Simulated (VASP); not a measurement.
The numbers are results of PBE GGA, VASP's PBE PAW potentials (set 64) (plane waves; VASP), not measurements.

VASP input:

### POSCAR
```
ZnS
1
    0.0000000000     2.6500470000     2.6500470000
    2.6500470000     0.0000000000     2.6500470000
    2.6500470000     2.6500470000     0.0000000000
Zn S
1 1
Direct
  0.0000000000   0.0000000000   0.0000000000
  0.2500000000   0.2500000000   0.2500000000
```

INCAR:
```
SYSTEM = ZnS
PREC = Accurate
ENCUT = 300
EDIFF = 1E-6
NELM = 100
ALGO = Normal
LREAL = .FALSE.
LASPH = .TRUE.
ISMEAR = 0
SIGMA = 0.01
GGA = PE
LMAXMIX = 4
LWAVE = .FALSE.
LCHARG = .FALSE.
ISIF = 2
```

File KPOINTS:
```
Automatic mesh
0
Gamma
11 11 11
0 0 0
```

POTCAR, in this order: Zn S (PBE.64 set). Program: vasp_std.

The resulting files:

File OUTCAR:
```
 ion  position               nearest neighbor table
   1  0.000  0.000  0.000-   2 2.30   2 2.30   2 2.30   2 2.30
   2  0.250  0.250  0.250-   1 2.30   1 2.30   1 2.30   1 2.30
  LATTYP: Found a face centered cubic cell.
 ALAT       =     5.3000940000
 Subroutine PRICEL returns:
 Original cell was already a primitive cell.
 Subroutine GETGRP returns: Found 24 space group operations
The static configuration has the point symmetry T_d .
The dynamic configuration has the point symmetry T_d .
 Subroutine INISYM returns: Found 24 space group operations
 Subroutine IBZKPT returns following result:
 Found     56 irreducible k-points:

 Following reciprocal coordinates:
            Coordinates               Weight
  0.000000  0.000000  0.000000      1.000000
  0.090909  0.000000  0.000000      8.000000
  0.181818  0.000000  0.000000      8.000000
  0.272727  0.000000  0.000000      8.000000
  0.363636  0.000000  0.000000      8.000000
  0.454545  0.000000  0.000000      8.000000
  0.090909  0.090909  0.000000      6.000000
  0.181818  0.090909  0.000000     24.000000
  0.272727  0.090909  0.000000     24.000000
...
```

File OSZICAR:
```
       N       E                     dE             d eps       ncg     rms          rms(c)
DAV:   1     0.688560811535E+02    0.68856E+02   -0.67938E+03  1456   0.113E+03
DAV:   2    -0.329037181853E+01   -0.72146E+02   -0.68964E+02  1651   0.225E+02
DAV:   3    -0.717547155105E+01   -0.38851E+01   -0.38732E+01  1756   0.571E+01
DAV:   4    -0.721504708015E+01   -0.39576E-01   -0.39567E-01  1666   0.619E+00
DAV:   5    -0.721559704710E+01   -0.54997E-03   -0.54996E-03  1731   0.714E-01    0.796E+00
DAV:   6    -0.680461589441E+01    0.41098E+00   -0.94357E-01  2150   0.358E+01    0.603E+00
DAV:   7    -0.678600067912E+01    0.18615E-01   -0.36567E-01  1511   0.565E+00    0.296E+00
DAV:   8    -0.678531876890E+01    0.68191E-03   -0.55724E-03  1701   0.829E-01    0.857E-01
DAV:   9    -0.678548042479E+01   -0.16166E-03   -0.13362E-03  1596   0.327E-01    0.112E-01
DAV:  10    -0.678560493085E+01   -0.12451E-03   -0.11941E-04  1659   0.100E-01    0.434E-02
DAV:  11    -0.678562647679E+01   -0.21546E-04   -0.25884E-05  1566   0.423E-02    0.621E-03
DAV:  12    -0.678562683275E+01   -0.35596E-06   -0.24269E-06  1667   0.170E-02
   1 F= -.67856268E+01 E0= -.67856268E+01  d E =-.753549E-35
```

OUTCAR:
```
------------------------ aborting loop because EDIFF is reached ----------------------------------------
  FORCE on cell =-STRESS in cart. coord.  units (eV):
  Direction    XX          YY          ZZ          XY          YZ          ZX
  --------------------------------------------------------------------------------------
  Total        1.5137081      1.5137081      1.5137081      0.0000000      0.0000000      0.0000000
  in kB       65.1571357     65.1571357     65.1571357      0.0000000      0.0000000      0.0000000
  external PRESSURE =      65.1571357 kB  Pullay stress =       0.0000000 kB
  volume of cell :       37.22
      direct lattice vectors                 reciprocal lattice vectors
     0.000000000  2.650047000  2.650047000    -0.188675899  0.188675899  0.188675899
     2.650047000  0.000000000  2.650047000     0.188675899 -0.188675899  0.188675899
     2.650047000  2.650047000  0.000000000     0.188675899  0.188675899 -0.188675899
  FREE ENERGIE OF THE ION-ELECTRON SYSTEM (eV)
  ---------------------------------------------------
  free  energy   TOTEN  =        -6.7856268327 eV

  energy  without entropy=       -6.7856268327  energy(sigma->0) =       -6.78562683
```
(Selected blocks of OUTCAR.)

At this cut-off the stress carries a Pulay error, which pulls relaxed volumes low.

The structure is zinc blende, from a computed database's ZnS entry with its cell scaled; how it stands against other phases isn't given here. The cell was not relaxed at this level: it is compressed, hence the large positive pressure.
